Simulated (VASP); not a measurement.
Method: PBE GGA, VASP's PBE PAW potentials (set 64) (plane waves; VASP).

The input files of a VASP run:

**POSCAR**
```
VN
1.0
  0.0000000000   2.1114000000   2.1114000000
  2.1114000000   0.0000000000   2.1114000000
  2.1114000000   2.1114000000   0.0000000000
V N
1 1
Cartesian
  0.0000000000   0.0000000000   0.0000000000
  2.1114000000   2.1114000000   2.1114000000
```

### INCAR
```
ISMEAR  =  1
LMAXMIX  =  4   ! l cut-off of mixed one-centre charges
LCHARG  =  .FALSE.
ALGO  =  Normal   ! blocked Davidson
SYSTEM  =  VN
GGA  =  PE
LASPH  =  .TRUE.   ! aspherical one-centre terms
EDIFF  =  1E-2   ! SCF stop (eV)
NELM  =  100
SIGMA  =  0.1   ! width (eV)
ISIF  =  2   ! forces and stress, cell fixed
ENCUT  =  520
LREAL  =  .FALSE.
LWAVE  =  .FALSE.
PREC  =  Accurate
```

### KPOINTS
```
Automatic
0
G
13 13 13
0 0 0
```

POTCAR, in this order: V_sv N (PBE.64 set). Program: vasp_std.

Estimate the energy per atom (σ→0), band gap (on the k-mesh).

```
Item                                                        Result
------------------------  ----------------------------------------
energy per atom (σ→0)                               -9.610 eV/atom
band gap (on the k-mesh)  none (metal, semimetal or under 0.01 eV)
```

File OSZICAR:
```
...
DAV:   3    -0.245067054331E+02   -0.80183E+01   -0.79163E+01  2447   0.939E+01
DAV:   4    -0.246351769050E+02   -0.12847E+00   -0.12828E+00  2512   0.113E+01
DAV:   5    -0.246370146571E+02   -0.18378E-02   -0.18378E-02  1767   0.118E+00    0.262E+01
DAV:   6    -0.206692668754E+02    0.39677E+01   -0.35133E+01  2749   0.722E+01    0.110E+01
DAV:   7    -0.194059478271E+02    0.12633E+01   -0.10813E+01  2569   0.394E+01    0.844E+00
DAV:   8    -0.192220312037E+02    0.18392E+00   -0.80210E-01  2339   0.129E+01    0.154E+00
DAV:   9    -0.192185978116E+02    0.34334E-02   -0.28811E-02  2231   0.197E+00
   1 F= -.19218598E+02 E0= -.19219006E+02  d E =0.122317E-02
```

The compound is VN in the rock salt structure, which distorts at low temperature. The cell was not relaxed at this level. The run is one of a series of settings (EDIFF = 1E-2 against the base run), some of them coarse on purpose. The run is not spin-polarised, so no magnetic state was tried. VASP warned that the highest band is occupied, so more bands are needed.
